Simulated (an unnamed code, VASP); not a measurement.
**One calculation of TiGe, two programs**

```
Ti Ge
1.0
     0.00000    2.88081    2.88081
     2.88081    0.00000    2.88081
     2.88081    2.88081    0.00000
Ti Ge
1 1
Direct
  0.00000 0.00000 0.00000
  0.25000 0.25000 0.25000
```

The cell comes from a database or a generator and needn't be the stable form of this composition.

Alike in both runs: functional PBEsol; k mesh 6 × 6 × 6; occupations gaussian, width 0.1 eV; no spin polarisation.

The unnamed code relaxed the structure, and its values are those at the end. VASP's run is a single point on that final structure, the one shown.

|  | VASP | unnamed code |
| --- | --- | --- |
| version | VASP 6.6.1 | unnamed code |
| potentials or method | VASP PAW PBE potentials, release 64 (Ti_sv, Ge_d) | scalar-relativistic, plane waves, PAW |
| plane-wave cutoff (eV) | 520 | 420 |
| valence electrons in the cell | 26 | 26 |

```csv
,VASP,unnamed code,unnamed code less VASP
gap on the k mesh at the Fermi level (eV),0.16,0.15,-0.002
least direct gap on the mesh (eV),0.16,0.15,-0.002
pressure (GPa),0.0,-0.1,-0.06
```

Caveats: the PAW data sets were made with another functional, which shifts forces and pressure a little (VASP). A hybrid or GW would open this gap; PBEsol tends to underestimate it. A k mesh can miss the band edges.
